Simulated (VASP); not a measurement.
These are LDA (Ceperley-Alder, Perdew-Zunger), VASP's LDA PAW potentials (set 64) (plane waves; VASP) values and carry that method's errors.

VASP input:

**INCAR**
```
SYSTEM = Sn
PREC = Accurate; ENCUT = 500; LREAL = .FALSE.
LASPH = .TRUE.
EDIFF = 1E-6; NELM = 100; ALGO = Normal
LMAXMIX = 4
ISMEAR = 0; SIGMA = 0.05
IBRION = 2; NSW = 40; ISIF = 3
EDIFFG = -0.02; PSTRESS = 300
LWAVE = .FALSE.; LCHARG = .FALSE.
```

**KPOINTS**
```
Automatic mesh
0
Gamma
8 8 8
0 0 0
```

POSCAR:
```
Sn
1
   -0.0000000000     2.9839641797     2.9839641797
    2.9839641797    -0.0000000000     2.9839641797
    2.9839641797     2.9839641797    -0.0000000000
Sn
2
Direct
  0.0000000000   0.0000000000   0.0000000000
  0.2500000000   0.2500000000   0.2500000000
```

POTCAR, in this order: Sn_d (LDA.64 set). Program: vasp_std.

Output of the run:

**OSZICAR**
```
       N       E                     dE             d eps       ncg     rms          rms(c)
DAV:   1     0.205869710247E+03    0.20587E+03   -0.14837E+04  1044   0.241E+03
DAV:   2     0.111222551960E+02   -0.19475E+03   -0.19244E+03  1044   0.447E+02
DAV:   3    -0.781571210023E+01   -0.18938E+02   -0.18532E+02  1170   0.147E+02
DAV:   4    -0.842422656516E+01   -0.60851E+00   -0.60795E+00  1210   0.286E+01
DAV:   5    -0.844765946432E+01   -0.23433E-01   -0.23432E-01  1430   0.517E+00    0.482E+00
DAV:   6    -0.828430459746E+01    0.16335E+00   -0.71587E-02  1102   0.285E+00    0.273E+00
DAV:   7    -0.820596830337E+01    0.78336E-01   -0.12793E-01  1118   0.309E+00    0.179E-01
DAV:   8    -0.820687987671E+01   -0.91157E-03   -0.81341E-03  1156   0.919E-01    0.761E-02
DAV:   9    -0.820695955396E+01   -0.79677E-04   -0.33351E-04  1526   0.142E-01    0.362E-02
DAV:  10    -0.820695476935E+01    0.47846E-05   -0.13481E-05  1318   0.483E-02    0.911E-03
DAV:  11    -0.820695447937E+01    0.28997E-06   -0.99779E-07   692   0.845E-03
   1 F= 0.17430089E+01 E0= 0.17430646E+01  d E =0.174301E+01
       N       E                     dE             d eps       ncg     rms          rms(c)
DAV:   1    -0.269461311326E+02   -0.18739E+02   -0.32660E+02  1292   0.270E+02    0.277E+01
DAV:   2    -0.815194026610E+01    0.18794E+02   -0.41428E+01  1254   0.194E+02    0.983E+00
DAV:   3    -0.545979365976E+01    0.26921E+01   -0.56518E+00  1424   0.472E+01    0.281E+00
DAV:   4    -0.518447085078E+01    0.27532E+00   -0.70668E-01  1552   0.820E+00    0.566E-01
DAV:   5    -0.518313739003E+01    0.13335E-02   -0.26522E-02  1242   0.249E+00    0.321E-01
DAV:   6    -0.518159170925E+01    0.15457E-02   -0.40486E-03  1142   0.925E-01    0.438E-02
DAV:   7    -0.518154513627E+01    0.46573E-04   -0.19339E-04  1480   0.147E-01    0.243E-02
DAV:   8    -0.518154937105E+01   -0.42348E-05   -0.16007E-05  1326   0.549E-02    0.155E-02
DAV:   9    -0.518154712521E+01    0.22458E-05   -0.73724E-06  1160   0.567E-02    0.190E-03
DAV:  10    -0.518154717246E+01   -0.47252E-07   -0.34515E-07   528   0.107E-02
   2 F= 0.25752918E+01 E0= 0.25754583E+01  d E =0.832283E+00
       N       E                     dE             d eps       ncg     rms          rms(c)
DAV:   1    -0.177190794052E+02   -0.12538E+02   -0.26397E+02  1128   0.400E+02    0.168E+01
DAV:   2    -0.100252790868E+02    0.76938E+01   -0.14062E+01  1332   0.701E+01    0.783E+00
DAV:   3    -0.781546562985E+01    0.22098E+01   -0.72302E+00  1370   0.474E+01    0.137E+00
DAV:   4    -0.773469176624E+01    0.80774E-01   -0.67767E-01  1370   0.126E+01    0.595E-01
DAV:   5    -0.771699868142E+01    0.17693E-01   -0.32171E-02  1624   0.235E+00    0.362E-01
DAV:   6    -0.771354734372E+01    0.34513E-02   -0.43425E-03  1378   0.945E-01    0.779E-02
DAV:   7    -0.771334788786E+01    0.19946E-03   -0.77470E-04  1526   0.387E-01    0.164E-02
DAV:   8    -0.771334805573E+01   -0.16786E-06   -0.41019E-05  1144   0.716E-02    0.436E-03
DAV:   9    -0.771334774496E+01    0.31077E-06   -0.19406E-06   672   0.271E-02
   3 F= 0.16283712E+01 E0= 0.16285914E+01  d E =-.114638E+00
       N       E                     dE             d eps       ncg     rms          rms(c)
DAV:   1    -0.768258366222E+01    0.30764E-01   -0.98295E-02  1170   0.607E+00    0.373E-01
DAV:   2    -0.767875779909E+01    0.38259E-02   -0.66741E-03  1332   0.164E+00    0.163E-01
DAV:   3    -0.767788617430E+01    0.87162E-03   -0.24172E-03  1360   0.937E-01    0.280E-02
DAV:   4    -0.767783808131E+01    0.48093E-04   -0.14746E-04  1280   0.165E-01    0.609E-03
DAV:   5    -0.767783637258E+01    0.17087E-05   -0.51220E-06  1170   0.360E-02    0.268E-03
DAV:   6    -0.767783551856E+01    0.85402E-06   -0.93482E-07   602   0.983E-03
   4 F= 0.16277666E+01 E0= 0.16279804E+01  d E =-.115242E+00
```

**OUTCAR**
```
------------------------ aborting loop because EDIFF is reached ----------------------------------------
  FORCE on cell =-STRESS in cart. coord.  units (eV):
  Direction    XX          YY          ZZ          XY          YZ          ZX
  --------------------------------------------------------------------------------------
  Total        9.2665560      9.2665560      9.2665560      0.0000000      0.0000000      0.0000000
  in kB      298.7412060    298.7412060    298.7412060      0.0000000      0.0000000      0.0000000
  external PRESSURE =      -1.2587940 kB  Pullay stress =     300.0000000 kB
  volume of cell :       49.70
      direct lattice vectors                 reciprocal lattice vectors
     0.000000000  2.918107392  2.918107392    -0.171343934  0.171343934  0.171343934
     2.918107392  0.000000000  2.918107392     0.171343934 -0.171343934  0.171343934
     2.918107392  2.918107392 -0.000000000     0.171343934  0.171343934 -0.171343934
 POSITION                                       TOTAL-FORCE (eV/Angst)
 -----------------------------------------------------------------------------------
      2.91811      2.91811      5.83621        -0.000000     -0.000000     -0.000000
      1.45905      1.45905      1.45905         0.000000      0.000000      0.000000
 -----------------------------------------------------------------------------------
    total drift:                               -0.000000     -0.000000      0.000000
  FREE ENERGIE OF THE ION-ELECTRON SYSTEM (eV)
  ---------------------------------------------------
  free  energy   TOTEN  =        -7.6778355186 eV

  energy  without entropy=       -7.6774079261  energy(sigma->0) =       -7.67762172
  enthalpy is  TOTEN    =         1.6277666123 eV   P V=        9.3056021309

 reached required accuracy - stopping structural energy minimisation
```
(Selected blocks of OUTCAR.)

File CONTCAR:
```
Sn
   1.00000000000000
     0.0000000000000000    2.9181073915083595    2.9181073915083595
     2.9181073915083595    0.0000000000000000    2.9181073915083595
     2.9181073915083595    2.9181073915083595   -0.0000000000000000
  Sn
     2
Direct
     1.0000000000000000    1.0000000000000000    0.0000000000000000
     0.2500000000000000    0.2500000000000000    0.2500000000000000
```

Energy and stress use the plane-wave basis of the starting cell.

The compound is Sn in the diamond structure, grey tin, stable below 13 °C at ambient pressure. This run relaxes it under an external pressure of 30 GPa, where real tin takes denser structures, so the compressed diamond cell is hypothetical. Symmetry was kept, so distortions that lower it aren't found.
